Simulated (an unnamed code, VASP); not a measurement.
# Ir (linear Ir chain, spacing 2.823 A): VASP beside the unnamed code, part 2 of 2

Aim: how closely do two programs agree when they are given the same cell, functional and k mesh?

VASP 6.6.1 and the unnamed code.

So far: The starting structure; VASP: single point, r2SCAN.

## 3. The unnamed code: single point, r2SCAN

Level of this step: the unnamed code beside VASP: Kohn-Sham DFT, plane waves, r2SCAN (unnamed code).

The unnamed code runs on its default PAW (the set named soft_2) files.

The same cell, functional, mesh and smearing now go to the unnamed code, which takes its cutoff from its data sets.

input.yaml reads:

```yaml
crystal:
  lattice:
    - [12.0, 0.0, 0.0]
    - [0.0, 12.0, 0.0]
    - [0.0, 0.0, 5.646]
  atoms:
    - { symbol: Ir, position: [0.5, 0.5, 0.0], spin: 0.6 }
    - { symbol: Ir, position: [0.5, 0.5, 0.5], spin: -0.6 }
hamiltonian:
  xc: r2scan
  pseudopotentials: { kind: paw }
magnetization:
  spin_polarized: true
kpoints:
  mp_grid: { grid: [1, 1, 7] }
scf:
  occupations: { method: gaussian, width: 0.1 }
  n_extra_bands: 6
output:
  forces: true
  eigenvalues: true
```

Started as:

```
dft run input.yaml --threads 2 --pin off --max-ram 4608MiB --backend cpu --events-out ev --progress --plain --runs-dir out
```

Numbers of over 12 decimals in the logs are rounded to 6 here.

The program printed:

```text
scf.n_extra_bands = 6 over 17 filled bands (N_el = 34.0): the run solves 23 bands
Engine: dft, x86_64-unknown-linux-gnu
Pseudopotentials: kind: paw
Pseudopotential: Ir, paw, valence charge 17, recommended cutoff 500 eV (meta_gga), Ir.paw
Functional definition: r2SCAN
  parameter k0 = 0.174
  parameter k1 = 0.065
  parameter a1 = 4.9479
  exchange = r2scan_x(k0 = k0, k1 = k1, a1 = a1)
  correlation = r2scan_c
Crystal: 2 atoms, lattice volume = 813.024 Å³
Basis set: ecut = 500 eV, 20605 PW (Γ), exchange–correlation on 360×360×180 points (64 copies of the dense FFT grid, shifted against one another)
Bands: 23, of which v1, the nominal top of the filled ones, is band 17 counted from 1 (16 counted from 0)
Symmetry: 16 space group operations
Space group: P4/mmm (ITA 123), of the structure as read, at distance tolerance 9.3e-5 Å
Magnetic group: BNS 123.348 (UNI 1008), of the structure as read, at distance tolerance 9.3e-5 Å
k-points: 4 of 7
Non-local potential: Ir, projectors of the file, l = 0: 3, l = 1: 2, l = 2: 2, l = 3: 1
PAW form: soft (Blöchl's): semilocal exchange-correlation on the pseudo side does not see the compensation charge
PAW frozen core: Ir, regenerated for the run's functional (the file was generated under x = pbe(κ = 0.804, μ = 0.219515), c = pbe(β = 0.066725))
PAW one-centre angular grid: Ir, 590 points (default); XC on 160 Gauss nodes
Initial density: superposition of atomic densities (neutral atoms: chi_scale 0, normalization atom)
Starting moments: Σ|m| = 1.2 μB on 2 of 2 sites
Starting magnetic order: antiferromagnet; a translation exchanges its spin sublattices: spin-degenerate at every k-point
Initial wavefunctions: pseudopotential atomic-orbital guess
Functional: x = r2scan, c = r2scan; τ floored in thin density (d = 2e-4 eV/Å³)
the translation (0, 0, 0.5) carries every atom to within crystal.symmetry.tolerance of an atom of its element with the starting moment reversed, but both spin channels are solved: the dense FFT box has an odd point count along it
iter 1 solved again at ethr=1.24e-3 eV; its pass at ethr=3.10e-3 eV (dr2=4.20e-1 eV) is discarded
SCF iter   1: F=—  HF=-23885.089521 eV  |F-HF|=—  |Δ(HF+E_count)|=         —  Δρ=4.87e-3 (↑4.87e-3 ↓4.86e-3)  dr2=4.14e-1  dr2_τ=1.87e-2  dr2_m=6.89e-2  M=0.001 μB ∫|m|=1.690 μB  β_m=0.30  ethr=1.24e-3  ⟨swp⟩=2.0  Hψ=1222  notcnv=0
Mixer restart at iter 1: flushing history
preconditioner: auto → LDOS  [metal: Δε(μ)=0.033 eV  Ē_g=4.163 eV  σ=0.100 eV  W_gap=0.18  n_scr=54 (ndim 8)  ℏωp=5.5 eV  f_vac=0.837  D(μ)=28.05/eV (n_scr^D=216)]
spin=Collinear: LDOS preconditioning applied to the charge; magnetization (m = ρ↑ − ρ↓) channel mixes plain (no charge-response kernel on spin).
SCF iter   2: F=—  HF=-23884.963252 eV  |F-HF|=—  |Δ(HF+E_count)|=   1.26e-1  Δρ=3.71e-3 (↑3.71e-3 ↓3.70e-3)  dr2=2.04e-1  dr2_τ=7.81e-3  dr2_m=4.94e-2  M=0.002 μB ∫|m|=1.674 μB  β_m=0.30  ethr=1.22e-3  ⟨swp⟩=2.0  Hψ=304  notcnv=0  κ⁻¹=1.0e0(r=1)
SCF iter   3: F=—  HF=-23887.315663 eV  |F-HF|=—  |Δ(HF+E_count)|=         —  Δρ=1.36e-2 (↑1.31e-2 ↓1.36e-2)  dr2=3.76e-1  dr2_τ=1.19e-1  dr2_m=9.52e-1  M=-0.097 μB ∫|m|=3.329 μB  β_m=1.00  ethr=5.99e-4  ⟨swp⟩=2.2  Hψ=366  notcnv=0  defer=4  κ⁻¹=1.0e0(r=1)
SCF iter   4: F=—  HF=-23886.552311 eV  |F-HF|=—  |Δ(HF+E_count)|=   7.63e-1  Δρ=2.91e-3 (↑2.91e-3 ↓1.44e-3)  dr2=6.16e-2  dr2_τ=2.66e-3  dr2_m=2.04e-2  M=-0.359 μB ∫|m|=3.618 μB  β_m=0.30  ethr=1.47e-4  ⟨swp⟩=3.1  Hψ=453  notcnv=0  defer=4  κ⁻¹=1.0e0(r=1)
SCF iter   5: F=—  HF=-23886.584058 eV  |F-HF|=—  |Δ(HF+E_count)|=   3.17e-2  Δρ=3.24e-3 (↑3.24e-3 ↓1.00e-3)  dr2=5.96e-2  dr2_τ=1.94e-3  dr2_m=2.02e-2  M=-0.297 μB ∫|m|=3.680 μB  β_m=0.30  ethr=1.47e-4  ⟨swp⟩=2.0  Hψ=267  notcnv=0  defer=7  κ⁻¹=1.2e-1(r=2)
SCF iter   6: F=—  HF=-23887.013801 eV  |F-HF|=—  |Δ(HF+E_count)|=         —  Δρ=8.46e-3 (↑8.46e-3 ↓4.38e-3)  dr2=1.04e-1  dr2_τ=3.21e-2  dr2_m=2.57e-1  M=0.456 μB ∫|m|=3.919 μB  β_m=1.00  ethr=1.47e-4  ⟨swp⟩=1.4  Hψ=187  notcnv=0  defer=7  κ⁻¹=1.2e-1(r=2)
SCF iter   7: F=—  HF=-23886.704161 eV  |F-HF|=—  |Δ(HF+E_count)|=   3.10e-1  Δρ=4.98e-3 (↑4.98e-3 ↓1.30e-3)  dr2=8.84e-2  dr2_τ=7.57e-3  dr2_m=6.04e-2  M=0.254 μB ∫|m|=3.881 μB  β_m=0.50  ethr=1.47e-4  ⟨swp⟩=2.2  Hψ=319  notcnv=0  defer=7  κ⁻¹=1.2e-1(r=2)
SCF iter   8: F=—  HF=-23886.717155 eV  |F-HF|=—  |Δ(HF+E_count)|=   1.30e-2  Δρ=5.07e-3 (↑5.07e-3 ↓1.30e-3)  dr2=1.00e-1  dr2_τ=5.28e-3  dr2_m=5.38e-2  M=0.284 μB ∫|m|=3.885 μB  β_m=0.41  ethr=1.47e-4  ⟨swp⟩=2.4  Hψ=294  notcnv=0  defer=7  κ⁻¹=5.3e-2(r=3)
[...]
SCF 1 converged in 40 iterations: F = -23886.804017 eV  dr2 = 7.22e-9
  greatest PAW one-centre occupation: 1.009 electrons in one spin orbital (limit 2), on the Ir atom at site 0 (counted from 0), in its partial waves of l = 1
Initial density: read from a saved state, or passed on in memory by an earlier SCF of this step, an earlier step, the calling program or the single point that the run made first
Starting moments: Σ|m| = 1.2 μB on 2 of 2 sites; this step starts from the density that it was given
Initial wavefunctions: those read from a saved state, or passed on in memory by an earlier step or the calling program
[...]
SCF iter  11: F=-23886.933746 eV  HF=-23886.933746 eV  |F-HF|=3.13e-10  |Δ(HF+E_count)|=  6.91e-11  Δρ=1.12e-6 (↑1.10e-6 ↓1.12e-6)  dr2=1.31e-8  dr2_τ=1.32e-9  dr2_m=4.61e-9  M=0.571 μB ∫|m|=4.090 μB  ethr=3.87e-11  ⟨swp⟩=1.0  Hψ=648  notcnv=0
SCF 4 converged in 11 iterations: F = -23886.933746 eV  dr2 = 1.31e-8
the translation (0, 0, 0.5) carries every atom to within crystal.symmetry.tolerance of an atom of its element with the starting moment reversed, but both spin channels are solved: the run starts from a saved state that isn't shown to keep it, or this solve from the single point that its walk made first
iter 1 solved again at ethr=3.85e-11 eV; its pass at ethr=3.10e-3 eV (dr2=1.31e-8 eV) is discarded
SCF iter   1: F=-23886.933746 eV  HF=-23886.933746 eV  |F-HF|=3.13e-10  |Δ(HF+E_count)|=         —  Δρ=1.12e-6 (↑1.10e-6 ↓1.12e-6)  dr2=1.31e-8  dr2_τ=1.32e-9  dr2_m=4.61e-9  M=0.571 μB ∫|m|=4.090 μB  β_m=1.20  ethr=3.85e-11  ⟨swp⟩=2.0  Hψ=731  notcnv=0
preconditioner: auto → Resta (q_TF=auto, 1.607 Å⁻¹)  ε∞=2.5  [insulator: Δε(μ)=0.405 eV  Ē_g=4.477 eV  σ=0.100 eV  W_gap=0.50  n_scr=54 (ndim 8)  ℏωp=5.5 eV  f_vac=0.848  D(μ)=1.62/eV (n_scr^D=4)  ε∞_Penn≈2.5  vacuum switching on, ρ_ref=1.5e-3 e/Å³]
spin=Collinear: Resta preconditioning applied to the charge; magnetization (m = ρ↑ − ρ↓) channel mixes plain (no charge-response kernel on spin).
SCF iter   2: F=-23886.933746 eV  HF=-23886.933746 eV  |F-HF|=4.37e-10  |Δ(HF+E_count)|=   8.64e-9  Δρ=8.68e-7 (↑6.81e-7 ↓8.68e-7)  dr2=7.55e-9  dr2_τ=1.90e-10  dr2_m=1.35e-9  M=0.571 μB ∫|m|=4.090 μB  ethr=3.85e-11  ⟨swp⟩=7.4  Hψ=587  notcnv=0
SCF 5 converged in 2 iterations: F = -23886.933746 eV  dr2 = 7.55e-9
the translation (0, 0, 0.5) carries every atom to within crystal.symmetry.tolerance of an atom of its element with the starting moment reversed, but both spin channels are solved: the run starts from a saved state that isn't shown to keep it, or this solve from the single point that its walk made first
iter 1 solved again at ethr=2.22e-11 eV; its pass at ethr=2.94e-6 eV (dr2=7.55e-9 eV) is discarded
SCF iter   1: F=-23886.933746 eV  HF=-23886.933746 eV  |F-HF|=4.51e-10  |Δ(HF+E_count)|=         —  Δρ=8.69e-7 (↑6.81e-7 ↓8.69e-7)  dr2=7.55e-9  dr2_τ=1.90e-10  dr2_m=1.35e-9  M=0.571 μB ∫|m|=4.090 μB  ethr=2.22e-11  ⟨swp⟩=1.0  Hψ=902  notcnv=0
spin=Collinear: Resta preconditioning applied to the charge; magnetization (m = ρ↑ − ρ↓) channel mixes plain (no charge-response kernel on spin).
SCF iter   2: F=-23886.928576 eV  HF=-23886.922780 eV  |F-HF|=5.80e-3  |Δ(HF+E_count)|=   1.10e-2  Δρ=1.07e-3 (↑9.26e-4 ↓1.07e-3)  dr2=4.11e-3  dr2_τ=4.66e-4  dr2_m=3.67e-3  M=0.571 μB ∫|m|=4.095 μB  ethr=2.94e-6  ⟨swp⟩=1.0  Hψ=1048  notcnv=0
SCF iter   3: F=-23886.931153 eV  HF=-23886.931047 eV  |F-HF|=1.06e-4  |Δ(HF+E_count)|=   8.27e-3  Δρ=1.56e-4 (↑1.39e-4 ↓1.56e-4)  dr2=1.44e-4  dr2_τ=1.19e-5  dr2_m=1.37e-4  M=0.571 μB ∫|m|=4.095 μB  ethr=3.01e-6  ⟨swp⟩=1.0  Hψ=547  notcnv=0
SCF iter   4: F=-23886.933388 eV  HF=-23886.933374 eV  |F-HF|=1.44e-5  |Δ(HF+E_count)|=   2.33e-3  Δρ=5.19e-5 (↑5.19e-5 ↓4.08e-5)  dr2=1.14e-5  dr2_τ=1.43e-6  dr2_m=1.05e-5  M=0.571 μB ∫|m|=4.091 μB  ethr=8.78e-7  ⟨swp⟩=1.0  Hψ=559  notcnv=0
an SCF along what the orbitals of the run's state read of its open shells (or to have them read: on a GPU, or by another smearing), with 14 of the crystal's symmetry operations given up, reached no lower state that the run goes on to. This is no proof of a minimum
WARN: the starting moments, 1.2 μB in size (2 sites), cancel, and the state that the SCF closed on does not: its net magnetisation is 5.8e-1 μB in size, over 0.1 of its absolute magnetisation of 4.0e0 μB. That can be the system's own (a ferrimagnet, charge order, parts that are not each other's image, a moment on a site that was given none, an odd count of electrons). If an antiferromagnet was meant, this may not be its state of lowest energy; this SCF does not show which is lower. To compare, run with the total held at zero (magnetization.initial_magnetization: 0 with magnetization.spin_locking.lock_magnetization: [rest of the remark cut]
SCF converged after 2 iterations
Stability not told: the SCF's own minimisation came to no verdict on its close; the lowest value that the minimisation read is 3.7e-2 (residual 1.8e-2): no lower mode is shown, and none is ruled out
Magnetization: 0.5712 μB (17.2856 up, 16.7144 down)
Absolute magnetization: 4.1043 μB (∫|ρ↑−ρ↓|, with the PAW one-centre terms)
Spin contamination: 2.0131 ħ² per cell (⟨S²⟩ above its minimum at these occupations)
Per-site moments (μB) at R_I (Å): [(1.915305, 1.1644875), (-1.266471, 1.1644875)]
Free energy (F): -23886.933746 eV
Harris-Foulkes:  -23886.933746 eV  (|F-HF|=4.37e-10)
Internal energy: -23886.925659 eV  (E = F + TS)
E sigma→0 (E₀):  -23886.929702 eV
Entropy (-TS):   -0.008087 eV (-4.044 meV/atom)
Fermi energy:    -4.198413 eV
--- Per-component energies (eV) ---
  E_band       = -1140.241846
  E_kinetic    = 1235.266779
  E_local      = -11236.755716  (includes V_loc(G=0)·N_el)
  E_nonlocal   = 157.662991
  E_hartree    = 4898.119691
  E_xc         = -499.102503
  E_vxc        = -652.247457  (∫ρ·V_xc dr)
  E_paw        = -18502.341657  (= ΣΔE_a)
  E_vpaw       = -483.397056  (= ΣTr[D̂ρ^β])
  E_aug_tail   = -0.000030  (compensation charges beyond the density's cutoff)
  E_vtau       = 42.989458  (kinetic-family band-sum trace: ∫τ·v_τ [+ j·A + Jᵃ·Aᵃ] dr)
  E_ewald      = 60.858574
  E_core_change = -0.633787  (= ΣΔE_core)
  E_smearing   = -0.008087  (= −TS)
  E_closure    = 0.000000  (closes the sum)
  Σ components = -23886.933746   (vs F -23886.933746, Δ=0.00e0)
--- Forces (eV/Å), atoms counted from 1 ---
  atom   1  Ir     0.00000000     0.00000000     0.00000000
  atom   2  Ir     0.00000000     0.00000000     0.00000000
  max |Σ_I F_I| component: 0.00e0 eV/Å
--- Band table (eV; the first three rows and the last of 8) ---
  k-point 0 ↑: bands = [... 13 lower, -5.6571, -4.8591, -4.4765, -4.4233, -3.3134, -3.1333, -0.9933, -0.9279, ... 2 higher]
  k-point 1 ↑: bands = [... 13 lower, -5.6525, -4.8676, -4.6240, -4.5967, -3.3865, -3.1519, -2.0034, -0.7868, ... 2 higher]
  k-point 2 ↑: bands = [... 13 lower, -5.6114, -5.0009, -4.9871, -4.8758, -3.7333, -3.5297, -3.1843, -0.2709, ... 2 higher]
  k-point 3 ↓: bands = [... 13 lower, -5.4648, -5.3656, -5.0201, -4.7802, -4.6846, -3.7930, -3.2608, 0.4292, ... 2 higher]
```

The job ended after 14 min (2 threads of Intel Xeon Platinum 8259CL at 2.50GHz (Skylake/Cascade Lake), shared host; peak memory 2.5 GiB; 28 min of CPU time).

The column dr2 measures how far the density is from self-consistency, as an energy; F and HF (Harris–Foulkes) agree once it is small.

## 4. Differences

Known differences besides the PAW data sets themselves: VASP keeps PBE cores, the unnamed code makes them for the functional; the data sets hold 34 valence electrons in the unnamed code (default PAW (the set named soft_2) files) and 18 in VASP; the cutoff is 500 eV in the unnamed code and 350 eV in VASP (PREC = Normal); site moments are counted in spheres of each program's own size. Total energies have different zeros and are not compared.

The two programs side by side:

```csv
quantity,unnamed code,VASP,difference
total moment (μB),0.57,0.00,+0.57
moment on Ir1 (μB),1.92,1.77,+0.15
moment on Ir2 (μB),-1.27,-1.77,+0.50
```

By their total or site moments the two runs ended in different magnetic states: unnamed code, which by default looks for lower states, left the typed order, and VASP kept to its start; the other differences may follow from that, so they don't measure the programs' precision.

## 5. Results

* difference in total moment (single point, r2SCAN): 0.57 μB

In words: The difference in total moment is 0.57 μB (single point, r2SCAN). The runs ended with unlike moments, so this pair says little about numerical agreement. No further run was made for the single point, r2SCAN pair; the unlike valence counts (34 against 18 electrons) are a candidate cause, untested here. How closely two codes agree says nothing of how well the functional describes the real material.

[Lines on the potential files, build, host, timing and source positions are cut from VASP's logs without a mark.]

[Logs are printed without paths, hosts, clocks, repeated set-up lines and the standing remarks that a program may print on its own settings, such as how far it seeks lower states.]

[Hosts, paths, dates, database ids (printed as entryN), source tags and the programs' standing remarks are cut or masked in the printed files.]
